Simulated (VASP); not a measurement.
These are PBEsol GGA with spin-orbit coupling, VASP's PBE PAW potentials (set 64) (plane waves; VASP) settings.

A VASP calculation is set up with these files.

File KPOINTS:
```
kpoints
0
G
  5 5 5
```

**POSCAR**
```
TbCu5
1
    5.0300000000     0.0000000000     0.0000000000
   -2.5150000000     4.3561080000     0.0000000000
    0.0000000000     0.0000000000     4.0900000000
Cu Tb
5 1
Direct
  0.5000000000   0.0000000000   0.5000000000
  0.5000000000   0.5000000000   0.5000000000
  0.0000000000   0.5000000000   0.5000000000
  0.3333330000   0.6666670000   0.0000000000
  0.6666670000   0.3333330000   0.0000000000
  0.0000000000   0.0000000000   0.0000000000
```

**INCAR**
```
MAGMOM=17*0.0 6.0
LSORBIT=.TRUE.
PREC=Accurate
ALGO=Normal   # blocked Davidson
NELM=100   # most electronic steps
LORBIT=11
GGA=PS
GGA_COMPAT=.FALSE.
LWAVE=.FALSE.
SIGMA=0.1   # width (eV)
LREAL=.FALSE.   # projection in real space or not
LMAXMIX=6
SYSTEM=TbCu5
ISIF=2   # forces and stress, cell fixed
ENCUT=300
LCHARG=.FALSE.
LASPH=.TRUE.
ISMEAR=-1   # Fermi-Dirac
LNONCOLLINEAR=.TRUE.
EDIFF=1E-6
```

POTCAR, in this order: Cu Tb (PBE.64 set). Program: vasp_ncl.

**Question.** What will the output report for the number of irreducible k-points (NKPTS), largest plane-wave count, number of space-group operations, FFT grid (NGX, NGY, NGZ)?

**Answer.** 
```
Item                                           Value
--------------------------------------  ------------
number of irreducible k-points (NKPTS)            15
largest plane-wave count                        2134
number of space-group operations                  12
FFT grid (NGX, NGY, NGZ)                28 × 28 × 24
```

The structure comes from a measured TbCu5 entry of the Crystallography Open Database, whose conditions weren't checked. The cell was not relaxed at this level. The k-mesh is coarse (spacing up to 0.31 per Å, 2π included). The plane-wave count covers both spinor components. The run is one of a series of settings (GGA_COMPAT = .FALSE., ISPIN removed, LNONCOLLINEAR = .TRUE., LSORBIT = .TRUE., MAGMOM = 0.0 0.0 0.0 0.0 0.0 0.0 0.0 0.0 0.0 0.0 0.0 0.0 0.0 0.0 0.0 0.0 0.0 6.0, program vasp_ncl against the base run), some of them coarse on purpose.
